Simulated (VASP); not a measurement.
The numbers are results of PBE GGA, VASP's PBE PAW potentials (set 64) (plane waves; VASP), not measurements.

A VASP calculation is set up with these files.

**INCAR**
```
SYSTEM = Ba3Al
PREC = Accurate; ENCUT = 300; LREAL = .FALSE.
LASPH = .TRUE.
EDIFF = 1E-6; NELM = 100; ALGO = Normal
LMAXMIX = 4
ISMEAR = 0; SIGMA = 0.2
GGA = PE
ISIF = 2
LWAVE = .FALSE.; LCHARG = .FALSE.
```

**KPOINTS**
```
Automatic mesh
0
Gamma
4 4 4
0 0 0
```

### POSCAR
```
Ba3Al
6.161840
 -0.4489451203   0.4489451203   1.0000000000
  0.4489451203  -0.4489451203   1.0000000000
  0.4489451203   0.4489451203  -1.0000000000
Ba Al
3 1
Cart
  0.0000000000   0.0000000000   1.0000000000
 -0.0000000000   0.4489451203   0.5000000000
  0.4489451203   0.0000000000   0.5000000000
  0.0000000000   0.0000000000   0.0000000000
```

POTCAR, in this order: Ba_sv Al (PBE.64 set). Program: vasp_std.

Output of the run:

OSZICAR:
```
       N       E                     dE             d eps       ncg     rms          rms(c)
DAV:   1     0.203264610813E+03    0.20326E+03   -0.99280E+03   520   0.854E+02
DAV:   2     0.510890204125E+01   -0.19816E+03   -0.19570E+03   724   0.212E+02
DAV:   3    -0.834228193279E+01   -0.13451E+02   -0.13222E+02   692   0.616E+01
DAV:   4    -0.902933150249E+01   -0.68705E+00   -0.67955E+00   836   0.113E+01
DAV:   5    -0.904046825198E+01   -0.11137E-01   -0.11050E-01   672   0.136E+00    0.406E+00
DAV:   6    -0.902306680811E+01    0.17401E-01   -0.53067E-02   752   0.136E+00    0.239E+00
DAV:   7    -0.901993059342E+01    0.31362E-02   -0.48065E-02   656   0.156E+00    0.242E-01
DAV:   8    -0.902081282489E+01   -0.88223E-03   -0.38197E-03   824   0.281E-01    0.114E-01
DAV:   9    -0.902131638434E+01   -0.50356E-03   -0.90759E-04   656   0.175E-01    0.281E-02
DAV:  10    -0.902128675636E+01    0.29628E-04   -0.11281E-04   644   0.392E-02    0.734E-03
DAV:  11    -0.902128388290E+01    0.28735E-05   -0.21562E-05   696   0.169E-02    0.518E-03
DAV:  12    -0.902128378798E+01    0.94917E-07   -0.80347E-07   432   0.469E-03
   1 F= -.90212838E+01 E0= -.89595706E+01  d E =-.123426E+00
```

OUTCAR:
```
------------------------ aborting loop because EDIFF is reached ----------------------------------------
  FORCE on cell =-STRESS in cart. coord.  units (eV):
  Direction    XX          YY          ZZ          XY          YZ          ZX
  --------------------------------------------------------------------------------------
  Total       -0.4013249     -0.4013249     -2.2205290      0.0000000      0.0000000      0.0000000
  in kB       -3.4090152     -3.4090152    -18.8620665      0.0000000      0.0000000      0.0000000
  external PRESSURE =      -8.5600323 kB  Pullay stress =       0.0000000 kB
  volume of cell :      188.62
      direct lattice vectors                 reciprocal lattice vectors
    -2.766328000  2.766328000  6.161840000     0.000000000  0.180745016  0.081144593
     2.766328000 -2.766328000  6.161840000     0.180745016  0.000000000  0.081144593
     2.766328000  2.766328000 -6.161840000     0.180745016  0.180745016  0.000000000
 POSITION                                       TOTAL-FORCE (eV/Angst)
 -----------------------------------------------------------------------------------
      0.00000      0.00000      6.16184        -0.000000     -0.000000      0.000000
     -0.00000      2.76633      3.08092        -0.000000     -0.000000      0.000000
      2.76633     -0.00000      3.08092         0.000000      0.000000     -0.000000
      0.00000      0.00000      0.00000        -0.000000     -0.000000      0.000000
 -----------------------------------------------------------------------------------
    total drift:                               -0.000000      0.000000      0.000000
  FREE ENERGIE OF THE ION-ELECTRON SYSTEM (eV)
  ---------------------------------------------------
  free  energy   TOTEN  =        -9.0212837880 eV

  energy  without entropy=       -8.8978574747  energy(sigma->0) =       -8.95957063
```
(Selected blocks of OUTCAR.)

At this cut-off the stress carries a Pulay error, which pulls relaxed volumes low.

The structure was generated: Ba3Al was put into an ordered model structure, which need not be its known phase. The cell was not relaxed at this level: the generated cell's lattice was scaled by 0.98 before the run, which makes the volume 5.9 % smaller than that cell's. The k-mesh is coarse (spacing up to 0.40 per Å, 2π included), so the numbers may not be converged in it. The electron count is odd and the run is not spin-polarised, which forces a metal.
